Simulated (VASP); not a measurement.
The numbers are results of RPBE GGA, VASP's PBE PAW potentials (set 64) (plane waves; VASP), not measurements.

A VASP calculation is set up with these files.

**KPOINTS**
```
kpoints
0
G
9 9 2
0 0 0
```

**POSCAR**
```
MoSe2
1.0
  1.6752249503  -2.9015751695   0.0000000000
  1.6752249503   2.9015751695   0.0000000000
  0.0000000000   0.0000000000  16.9054605829
Mo Se
2 4
Cart
  1.6752249503   0.9671936576   4.2263651457
  1.6752249503  -0.9671936576  12.6790954372
  1.6752249503   0.9671936576  14.3516054856
  1.6752249503  -0.9671936576   5.8988751941
  1.6752249503  -0.9671936576   2.5538550973
  1.6752249503   0.9671936576  11.0065853888
```

INCAR:
```
ALGO = Normal
EDIFF = 1E-7
ENCUT = 520
GGA = RP
ISIF = 2
ISMEAR = -5
LASPH = .TRUE.
LCHARG = .TRUE.
LEFG = .TRUE.
LMAXMIX = 4
LORBIT = 11
LREAL = .FALSE.
LWAVE = .FALSE.
NEDOS = 601
NELM = 100
PREC = Accurate
SYSTEM = MoSe2
```

POTCAR, in this order: Mo_sv Se (PBE.64 set). Program: vasp_std.

Without a dispersion term in the relaxation, distances and binding between the weakly bound layers, chains or molecules are unreliable, and so is what depends on them.

### Question
What does the run give for the energy per atom (σ→0), band gap (on the k-mesh)?

### Answer

The energy per atom (σ→0) comes out as -6.260 eV/atom and the band gap (on the k-mesh) is 1.37 eV.

**OSZICAR**
```
...
DAV:  10    -0.375631326543E+02    0.62860E-02   -0.34300E-02  2041   0.102E+00    0.160E-01
DAV:  11    -0.375625395023E+02    0.59315E-03   -0.22067E-03  1804   0.271E-01    0.562E-02
DAV:  12    -0.375622326672E+02    0.30684E-03   -0.97367E-04  1779   0.184E-01    0.327E-02
DAV:  13    -0.375621401395E+02    0.92528E-04   -0.23462E-04  1812   0.739E-02    0.120E-02
DAV:  14    -0.375621376054E+02    0.25341E-05   -0.32387E-05  2059   0.315E-02    0.440E-03
DAV:  15    -0.375621368666E+02    0.73873E-06   -0.19369E-06  1750   0.674E-03    0.344E-03
DAV:  16    -0.375621369020E+02   -0.35324E-07   -0.69265E-07  1652   0.516E-03
   1 F= -.37562137E+02 E0= -.37562137E+02  d E =0.000000E+00
```

The compound is MoSe2 in the 2H layered structure. It was relaxed first, which changed the volume by +36 %.
